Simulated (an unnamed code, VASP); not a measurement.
# Cross-check of AlN between VASP and the unnamed code

One calculation is typed for both programs; each brings its own data sets. How far apart do they land? The cell is taken from a series of runs on this material, whose earlier steps may have relaxed, scaled, displaced or heated it; both programs get it as it stands.

Calculated with the unnamed code; plane waves, with VASP 6.6.1 beside it; r2SCAN.

### 1. The structure

Symmetry: P6_3mc, No. 186, hexagonal system. The conventional cell has a = 3.112 Å, b = 3.112 Å, c = 4.982 Å, α = 90.00°, β = 90.00°, γ = 120.00°. Al has 4 N at 1.89 Å nearest. N has 4 Al at 1.89 Å nearest. Farther neighbours and most contacts between anions are not listed.

Coordinates:

```xyz
16
Lattice="6.2240 0.0000 0.0000 -3.1120 5.3901 0.0000 0.0000 0.0000 4.9820" Properties=species:S:1:pos:R:3 pbc="T T T"
Al    0.0000    1.7967    0.0000
Al    1.5560    0.8984    2.4910
Al   -1.5560    4.4918    0.0000
Al    0.0000    3.5934    2.4910
Al    3.1120    1.7967    0.0000
Al    4.6680    0.8984    2.4910
Al    1.5560    4.4918    0.0000
Al    3.1120    3.5934    2.4910
N     1.5560    0.8984    0.5975
N     0.0000    1.7967    3.0885
N     0.0000    3.5934    0.5975
N    -1.5560    4.4918    3.0885
N     4.6680    0.8984    0.5975
N     3.1120    1.7967    3.0885
N     3.1120    3.5934    0.5975
N     1.5560    4.4918    3.0885
```

### 2. The unnamed code: relaxation of cell and atoms, r2SCAN

The unnamed code runs on its PAW soft_1 files.

The relaxed volume is the usual yardstick between codes: in a stiff, nearly cubic crystal its relative difference is about their pressure difference at one cell divided by the bulk modulus.

input.yaml reads:

```yaml
crystal:
  lattice:
    - [6.224, 0.0, 0.0]
    - [-3.112, 5.39014211, 0.0]
    - [0.0, 0.0, 4.982]
  atoms:
    - { symbol: Al, position: [0.16666667, 0.33333333, 0.0] }
    - { symbol: Al, position: [0.33333333, 0.16666667, 0.5] }
    - { symbol: Al, position: [0.16666667, 0.83333333, 0.0] }
    - { symbol: Al, position: [0.33333333, 0.66666667, 0.5] }
    - { symbol: Al, position: [0.66666667, 0.33333333, 0.0] }
    - { symbol: Al, position: [0.83333333, 0.16666667, 0.5] }
    - { symbol: Al, position: [0.66666667, 0.83333333, 0.0] }
    - { symbol: Al, position: [0.83333333, 0.66666667, 0.5] }
    - { symbol: "N", position: [0.33333333, 0.16666667, 0.11993799] }
    - { symbol: "N", position: [0.16666667, 0.33333333, 0.61993799] }
    - { symbol: "N", position: [0.33333333, 0.66666667, 0.11993799] }
    - { symbol: "N", position: [0.16666667, 0.83333333, 0.61993799] }
    - { symbol: "N", position: [0.83333333, 0.16666667, 0.11993799] }
    - { symbol: "N", position: [0.66666667, 0.33333333, 0.61993799] }
    - { symbol: "N", position: [0.83333333, 0.66666667, 0.11993799] }
    - { symbol: "N", position: [0.66666667, 0.83333333, 0.61993799] }
kpoints:
  mp_grid: { grid: [5, 5, 5] }
scf:
  occupations: { method: fermi_dirac, width: 0.02 }
hamiltonian:
  xc: r2scan
  pseudopotentials: { kind: paw, paw: { folder: soft_1 } }
basis:
  ecutwfc: 600
output:
  forces: true
  stress: true
relax:
  f_tol: 0.005
  max_steps: 70
  cell: { stress_tol: 0.02, p_target: 0 }
```

The run is started by

```sh
$ dft run input.yaml --threads 4 --pin off --max-ram 10240MiB --backend cpu --events-out ev --progress --plain --runs-dir out
```

Numbers of over 12 decimals in the logs are rounded to 6 here.

Log:

```text
Engine: dft, aarch64-unknown-linux-gnu
Pseudopotentials: kind: paw
Pseudopotential: Al, paw, valence charge 3, recommended cutoff 500 eV (meta_gga), soft_1/Al.paw
Pseudopotential: N, paw, valence charge 5, recommended cutoff 500 eV (meta_gga), soft_1/N.paw
Functional definition: r2SCAN
  parameter k0 = 0.174
  parameter k1 = 0.065
  parameter a1 = 4.9479
  exchange = r2scan_x(k0 = k0, k1 = k1, a1 = a1)
  correlation = r2scan_c
Crystal: 16 atoms, lattice volume = 167.137 Å³
Basis set: ecut = 600 eV, 5611 PW (Γ), exchange–correlation on 200×200×160 points (64 copies of the dense FFT grid, shifted against one another)
Bands: 48, of which v1, the nominal top of the filled ones, is band 32 counted from 1 (31 counted from 0)
Symmetry: 48 space group operations
Space group: P63mc (ITA 186), of the structure as read, at distance tolerance 5.5e-5 Å
k-points: 15 of 125 (time reversal used)
Non-local potential: Al, projectors of the file, l = 0: 2, l = 1: 2, l = 2: 1
Non-local potential: N, projectors of the file, l = 0: 2, l = 1: 2, l = 2: 1
PAW form: soft (Blöchl's): semilocal exchange-correlation on the pseudo side does not see the compensation charge
PAW frozen core: Al, regenerated for the run's functional (the file was generated under x = pbe(κ = 0.804, μ = 0.219515), c = pbe(β = 0.066725))
PAW frozen core: N, regenerated for the run's functional (the file was generated under x = pbe(κ = 0.804, μ = 0.219515), c = pbe(β = 0.066725))
PAW one-centre angular grid: Al, 302 points (default); XC on 160 Gauss nodes
PAW one-centre angular grid: N, 302 points (default); XC on 160 Gauss nodes
Initial density: superposition of atomic densities (chi_scale 0.1, normalization cell, long waves kept (reshape's long-wave potential 0.00 eV rms))
Initial wavefunctions: pseudopotential atomic-orbital guess
Functional: x = r2scan, c = r2scan; τ floored in thin density (d = 2e-4 eV/Å³)
SCF iter   1: F=—  HF=-7436.085554 eV  |F-HF|=—  |Δ(HF+E_count)|=         —  Δρ=1.34e-1  dr2=3.72e1  dr2_τ=4.32e0  ethr=3.10e-3  ⟨swp⟩=6.7  Hψ=3097  notcnv=0  defer=32
preconditioner: auto → Resta (q_TF=auto, 2.325 Å⁻¹)  ε∞=3.3  [insulator: Δε(μ)=5.673 eV  Ē_g=15.177 eV  σ=0.020 eV  W_gap=1.00  n_scr=26 (ndim 8)  ℏωp=23.0 eV  f_vac=0.000  D(μ)=0.00/eV (n_scr^D=0)  ε∞_Penn≈3.3]
SCF iter   2: F=—  HF=-7426.938490 eV  |F-HF|=—  |Δ(HF+E_count)|=    9.15e0  Δρ=4.70e-2  dr2=2.52e0  dr2_τ=8.26e-1  ethr=3.10e-3  ⟨swp⟩=3.7  Hψ=1728  notcnv=0  defer=141
SCF iter   3: F=—  HF=-7427.828561 eV  |F-HF|=—  |Δ(HF+E_count)|=   8.90e-1  Δρ=2.42e-2  dr2=6.29e-1  dr2_τ=3.41e-2  ethr=3.10e-3  ⟨swp⟩=3.0  Hψ=1079  notcnv=0  defer=25
automatic band count: iteration 3 solves 40 bands in place of 48: the levels show a gap, and the empty bands left out lie too high to hold charge; the band table lists the bands solved (type scf.n_extra_bands for more)
SCF iter   4: F=—  HF=-7427.898206 eV  |F-HF|=—  |Δ(HF+E_count)|=   6.96e-2  Δρ=2.16e-3  dr2=6.23e-3  dr2_τ=5.65e-4  ethr=9.84e-4  ⟨swp⟩=3.0  Hψ=1139  notcnv=0  defer=25
SCF iter   5: F=—  HF=-7427.897874 eV  |F-HF|=—  |Δ(HF+E_count)|=   3.32e-4  Δρ=3.88e-4  dr2=3.28e-4  dr2_τ=1.03e-5  ethr=9.73e-6  ⟨swp⟩=2.1  Hψ=1094  notcnv=0  defer=25
SCF iter   6: F=—  HF=-7427.897881 eV  |F-HF|=—  |Δ(HF+E_count)|=   7.80e-6  Δρ=5.96e-5  dr2=4.90e-6  dr2_τ=2.44e-7  ethr=5.13e-7  ⟨swp⟩=2.5  Hψ=1103  notcnv=0  defer=25
SCF iter   7: F=—  HF=-7427.897830 eV  |F-HF|=—  |Δ(HF+E_count)|=   5.13e-5  Δρ=2.30e-6  dr2=8.88e-9  dr2_τ=8.35e-10  ethr=1.56e-10  ⟨swp⟩=3.0  Hψ=2520  notcnv=0
SCF iter   8: F=-7427.897830 eV  HF=-7427.897830 eV  |F-HF|=4.55e-11  |Δ(HF+E_count)|=  7.09e-11  Δρ=3.30e-7  dr2=1.79e-10  dr2_τ=1.06e-11  ethr=1.39e-11  ⟨swp⟩=1.2  Hψ=1771  notcnv=0
SCF 1 converged in 8 iterations: F = -7427.897830 eV  dr2 = 1.79e-10
  greatest PAW one-centre occupation: 0.797 electrons in one spin orbital (limit 2), on the N atom at site 14 (counted from 0), in its partial waves of l = 0
relax step   1: F+E_penalty+E_count = -7427.89783017 eV  Δ(F+E_penalty+E_count) = +0.000e0 eV  max|allowed force component| = 1.128e-1 eV/Å  Δτ_max = 0.0000 Å  P = -0.880 GPa  Ω = 167.137 Å³  (8 SCF iters, dr2 threshold 1.00e-7 eV, accepted)
[...]
relax step   3: F+E_penalty+E_count = -7427.90395989 eV  Δ(F+E_penalty+E_count) = -2.604e-3 eV  max|allowed force component| = 1.272e-2 eV/Å  Δτ_max = 0.0023 Å  P = +0.076 GPa  Ω = 166.364 Å³  energy of the carried Pulay correction = +2.024e-4 eV  (4 SCF iters, dr2 threshold 1.39e-6 eV, accepted)
[...]
relax step   4: F+E_penalty+E_count = -7427.90403507 eV  Δ(F+E_penalty+E_count) = -7.518e-5 eV  max|allowed force component| = 8.655e-5 eV/Å  Δτ_max = 0.0008 Å  P = +0.011 GPa  Ω = 166.406 Å³  energy of the carried Pulay correction = +1.915e-4 eV  (5 SCF iters, dr2 threshold 1.78e-8 eV, accepted)
[...]
relax step   5: F+E_penalty+E_count = -7427.90403550 eV  Δ(F+E_penalty+E_count) = -4.310e-7 eV  max|allowed force component| = 2.029e-5 eV/Å  Δτ_max = 0.0001 Å  P = -0.000 GPa  Ω = 166.416 Å³  energy of the carried Pulay correction = +1.888e-4 eV  (4 SCF iters, dr2 threshold 4.78e-9 eV, accepted)
[...]
relax step   6: F+E_penalty+E_count = -7427.90385152 eV  Δ(F+E_penalty+E_count) = +1.840e-4 eV  max|allowed force component| = 1.812e-5 eV/Å  Δτ_max = 0.0000 Å  P = -0.001 GPa  Ω = 166.416 Å³  stress off target by 6.29e-4 GPa  SCF on the basis re-selected at this cell (its energy is not comparable with the rows above)  (4 SCF iters)
basis re-selected at this cell: Δ(F+E_penalty+E_count) = +1.840e-4 eV, ΔP = -0.000 GPa vs the last step (what re-selecting the basis moved, of the pressure what is left beyond the Pulay correction that the steps carried, after the strain that the cell walked since its last selection, with what the two solves' SCF thresholds leave and, on support functions, any second-order correction that the steps lacked; it is no m [...]
SCF converged after 4 iterations
Free energy (F): -7427.903852 eV
Harris-Foulkes:  -7427.903852 eV  (|F-HF|=3.64e-12)
Internal energy: -7427.903852 eV  (E = F + TS)
E sigma→0 (E₀):  -7427.903852 eV
Fermi energy:    9.363340 eV
--- Per-component energies (eV) ---
  E_band       = 92.189369
  E_kinetic    = 1263.259351
  E_local      = -1686.205539  (includes V_loc(G=0)·N_el)
  E_nonlocal   = 348.301917
  E_hartree    = 628.470228
  E_xc         = -770.773891
  E_vxc        = -943.677764  (∫ρ·V_xc dr)
  E_paw        = -4839.777666  (= ΣΔE_a)
  E_vpaw       = -196.778737  (= ΣTr[D̂ρ^β])
  E_aug_tail   = 0.000123  (compensation charges beyond the density's cutoff)
  E_vtau       = 50.349575  (kinetic-family band-sum trace: ∫τ·v_τ [+ j·A + Jᵃ·Aᵃ] dr)
  E_ewald      = -2370.460991
  E_core_change = -0.717383  (= ΣΔE_core)
  E_smearing   = -0.000000  (= −TS)
  E_closure    = -0.000000  (closes the sum)
  Σ components = -7427.903852   (vs F -7427.903852, Δ=0.00e0)
--- Forces (eV/Å), atoms counted from 1 ---
  atom   1  Al     0.00000000    -0.00000000    -0.00004138
  atom   2  Al    -0.00000000     0.00000000    -0.00004138
  atom   3  Al     0.00000000    -0.00000000    -0.00004138
  atom   4  Al     0.00000000     0.00000000    -0.00004138
  atom   5  Al    -0.00000000    -0.00000000    -0.00004138
  atom   6  Al    -0.00000000     0.00000000    -0.00004138
  atom   7  Al     0.00000000    -0.00000000    -0.00004138
  atom   8  Al     0.00000000     0.00000000    -0.00004138
  atom   9  N      0.00000000     0.00000000    -0.00000514
  atom  10  N      0.00000000    -0.00000000    -0.00000514
  atom  11  N     -0.00000000     0.00000000    -0.00000514
  atom  12  N     -0.00000000    -0.00000000    -0.00000514
  atom  13  N      0.00000000     0.00000000    -0.00000514
  atom  14  N     -0.00000000    -0.00000000    -0.00000514
  atom  15  N     -0.00000000     0.00000000    -0.00000514
  atom  16  N      0.00000000    -0.00000000    -0.00000514
  max |Σ_I F_I| component: 3.72e-4 eV/Å
--- Stress (GPa, compression-positive) ---
       -0.000629      -0.000000      -0.000000
       -0.000000      -0.000629      -0.000000
       -0.000000      -0.000000      -0.000338
  P = ⅓ Tr σ = -0.0005 GPa (-0.005 kbar)
--- Relaxed structure (5 steps of the walk, 5 accepted, 1 SCFs on fresh bases) ---
  F+E_penalty+E_count = -7427.90385152 eV   max|allowed force component| = 1.812e-5 eV/Å   (the final SCF, on the basis selected at the relaxed cell)
  cell:  # Å, volume = 166.4160 Å³
    - [6.212994, 0, 0]
    - [-3.106497, 5.380611, -2.5466996522795027e-19]
    - [0, -2.353863294328626e-19, 4.978089]
  atoms:
    - { symbol: Al, position: [0.166667, 0.333333, 0.000781999] }
    - { symbol: Al, position: [0.333333, 0.166667, 0.500782] }
    - { symbol: Al, position: [0.166667, 0.833333, 0.000781999] }
    - { symbol: Al, position: [0.333333, 0.666667, 0.500782] }
    - { symbol: Al, position: [0.666667, 0.333333, 0.000781999] }
    - { symbol: Al, position: [0.833333, 0.166667, 0.500782] }
    - { symbol: Al, position: [0.666667, 0.833333, 0.000781999] }
    - { symbol: Al, position: [0.833333, 0.666667, 0.500782] }
    - { symbol: N, position: [0.333333, 0.166667, 0.119156] }
    - { symbol: N, position: [0.166667, 0.333333, 0.619156] }
    - { symbol: N, position: [0.333333, 0.666667, 0.119156] }
    - { symbol: N, position: [0.166667, 0.833333, 0.619156] }
    - { symbol: N, position: [0.833333, 0.166667, 0.119156] }
    - { symbol: N, position: [0.666667, 0.333333, 0.619156] }
    - { symbol: N, position: [0.833333, 0.666667, 0.119156] }
    - { symbol: N, position: [0.666667, 0.833333, 0.619156] }
```

Together with a second run for the bands and any earlier pass of the relaxation (not shown), it took 46 s on 4 threads of Arm Neoverse V1, shared host.

Reading the cycles: dr2 is the Hartree energy of the density residual (eV), the measure of convergence; HF is the Harris–Foulkes estimate of the energy, which meets the free energy F at convergence.

[end of part 1 of 2]

[Lines on the potential files, build, host, timing and source positions are cut from VASP's logs without a mark.]

[Logs are printed without paths, hosts, clocks, repeated set-up lines and the standing remarks that a program may print on its own settings, such as how far it seeks lower states.]

[Hosts, paths, dates, database ids (printed as entryN), source tags and the programs' standing remarks are cut or masked in the printed files.]

[VASP runs that did not converge can be left out without a line of their own.]
